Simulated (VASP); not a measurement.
Level of theory: PBE GGA with D3 dispersion (Becke-Johnson damping), VASP's PBE PAW potentials (set 64) (plane waves; VASP).

VASP ran on this input.

File POSCAR:
```
TiS2
1
    1.6768405832    -2.9043734407     0.0000000000
    1.6768405832     2.9043734407    -0.0000000000
    0.0000000000     0.0000000000     5.5255818213
Ti S
1 2
Direct
  0.0000000000   0.0000000000   0.0000000000
  0.3333330000   0.6666670000   0.2591509138
  0.6666670000   0.3333330000   0.7408490862
```

### INCAR
```
PREC = Accurate
LWAVE = .FALSE.
ALGO = Normal   # blocked Davidson
GGA = PE
ICHARG = 11
IVDW = 12
SIGMA = 0.05
LCHARG = .FALSE.
LASPH = .TRUE.   # aspherical one-centre terms
NELM = 100   # most electronic steps
LREAL = .FALSE.
LMAXMIX = 4
EDIFF = 1E-7   # SCF stop (eV)
SYSTEM = TiS2
ENCUT = 520   # plane-wave cut-off (eV)
ISMEAR = 0   # Gaussian
LORBIT = 11   # lm-projected
```

File KPOINTS:
```
k-points along high-symmetry lines
10
Line-mode
Reciprocal
  0.000000   0.000000   0.000000 ! GAMMA
  0.500000  -0.000000   0.000000 ! M

  0.500000  -0.000000   0.000000 ! M
  0.333333   0.333333   0.000000 ! K

  0.333333   0.333333   0.000000 ! K
  0.000000   0.000000   0.000000 ! GAMMA

  0.000000   0.000000   0.000000 ! GAMMA
  0.000000   0.000000   0.500000 ! A

  0.000000   0.000000   0.500000 ! A
  0.500000  -0.000000   0.500000 ! L

  0.500000  -0.000000   0.500000 ! L
  0.333333   0.333333   0.500000 ! H

  0.333333   0.333333   0.500000 ! H
  0.000000   0.000000   0.500000 ! A

  0.500000  -0.000000   0.500000 ! L
  0.500000  -0.000000   0.000000 ! M

  0.333333   0.333333   0.500000 ! H
  0.333333   0.333333   0.000000 ! K
```

POTCAR, in this order: Ti_sv S (PBE.64 set). Program: vasp_std. Read from the step before: CHGCAR.

What VASP printed:

File OSZICAR:
```
       N       E                     dE             d eps       ncg     rms          rms(c)
DAV:   1     0.200006103272E+03    0.20001E+03   -0.12289E+04  2880   0.155E+03
DAV:   2    -0.654370528223E+00   -0.20066E+03   -0.19881E+03  3248   0.387E+02
DAV:   3    -0.184773968712E+02   -0.17823E+02   -0.17101E+02  4664   0.103E+02
DAV:   4    -0.189827933529E+02   -0.50540E+00   -0.49680E+00  3416   0.174E+01
DAV:   5    -0.190052595410E+02   -0.22466E-01   -0.22458E-01  4520   0.310E+00
DAV:   6    -0.190054948548E+02   -0.23531E-03   -0.23531E-03  3640   0.303E-01
DAV:   7    -0.190055017182E+02   -0.68634E-05   -0.68639E-05  4608   0.420E-02
DAV:   8    -0.190055017998E+02   -0.81568E-07   -0.81458E-07  3712   0.425E-03
   1 F= -.20238905E+02 E0= -.20236217E+02  d E =-.537600E-02
```

OUTCAR:
```
 val. band max:        6.2982571193   @ k =   0.0000   0.0000   0.1667

 cond. band min:       6.3183241263   @ k =   0.5000   0.0000   0.1667



 k-point     1 :       0.0000    0.0000    0.0000
  band No.  band energies     occupation
      1     -51.3721      2.00000
      2     -27.6083      2.00000
      3     -27.5534      2.00000
      4     -27.5534      2.00000
      5      -7.8559      2.00000
      6      -5.9512      2.00000
      7       0.4754      2.00000
      8       3.4206      2.00000
      9       3.4207      2.00000
     10       6.3451      0.41000
     11       6.3678      0.14242
     12       6.3678      0.14234
     13       6.7238      0.00000
     14       6.7238      0.00000
     15       7.0382      0.00000
     16       9.6498      0.00000

 k-point     2 :       0.0556    0.0000    0.0000
  band No.  band energies     occupation
      1     -51.3716      2.00000
      2     -27.6074      2.00000
      3     -27.5581      2.00000
      4     -27.5545      2.00000
      5      -7.8166      2.00000
      6      -5.9428      2.00000
      7       0.5237      2.00000
      8       3.3464      2.00000
      9       3.4342      2.00000
     10       5.9492      2.00000
     11       6.1054      2.00000
     12       6.3306      0.67851
     13       6.8458      0.00000
     14       6.9676      0.00000
     15       7.1371      0.00000
     16       9.5960      0.00000

 k-point     3 :       0.1111    0.0000    0.0000
  band No.  band energies     occupation
      1     -51.3703      2.00000
      2     -27.6047      2.00000
      3     -27.5717      2.00000
      4     -27.5575      2.00000
      5      -7.7008      2.00000
      6      -5.9188      2.00000
      7       0.6665      2.00000
      8       3.1521      2.00000
      9       3.4713      2.00000
     10       5.2248      2.00000
     11       5.7321      2.00000
     12       6.2366      1.97521
     13       6.8295      0.00000
     14       7.2794      0.00000
...
```

The density is held fixed in this step, so its total energy and stress have no physical meaning.

The compound is TiS2 in the 1T layered structure. It was relaxed first, which changed the volume by -6 %.
